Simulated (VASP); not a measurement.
VASP runs on ZnSe (space group F-43m) share one base input (PBE GGA, plane waves, VASP's PBE PAW potentials (set 64)) and change the settings named in each case.

### INCAR
```
# general
SYSTEM   =  ZnSe
PREC     =  Accurate
ENCUT    =  300
LREAL    =  .False.   # projection in real space or not
LASPH    =  .True.

# electronic loop
EDIFF    =  1E-6   # SCF stop (eV)
NELM     =  100   # most electronic steps
ALGO     =  Normal
LMAXMIX  =  4

# smearing
ISMEAR   =  -1
SIGMA    =  0.02   # width (eV)

# functional
GGA      =  PE   # PBE

# ions
ISIF     =  2   # forces and stress, cell fixed

# output
LWAVE    =  .False.
LCHARG   =  .False.
```

POSCAR:
```
ZnSe
1
    0.0000000000     2.8202650000     2.8202650000
    2.8202650000     0.0000000000     2.8202650000
    2.8202650000     2.8202650000     0.0000000000
Zn Se
1 1
Direct
  0.0000000000   0.0000000000   0.0000000000
  0.7500000000   0.7500000000   0.7500000000
```

KPOINTS:
```
K-points
0
G
 10 10 10
```

POTCAR, in this order: Zn Se (PBE.64 set). Program: vasp_std.

Problem. The input is changed, and against the base run the pressure falls by 5.61 GPa; the band gap falls by 0.22 eV. Which change was made?
A) GGA_COMPAT = .FALSE., LNONCOLLINEAR = .TRUE., LSORBIT = .TRUE., MAGMOM = 0.0 0.0 0.0 0.0 0.0 0.0, program vasp_ncl
B) GGA removed, POTCAR Zn Se (LDA.64 set)
C) LDAU = .TRUE., LDAUJ = 0 0, LDAUL = 2 -1, LDAUTYPE = 2, LDAUU = 5.0 0
D) KPOINTS 6×6×6 Γ-centred mesh

Solution. B, GGA removed, POTCAR Zn Se (LDA.64 set)

At this cut-off the stress carries a Pulay error, which pulls relaxed volumes low.

The structure comes from a computed database's ZnSe entry; how it stands against other phases isn't given here. The cell was not relaxed at this level, and it may have been scaled.
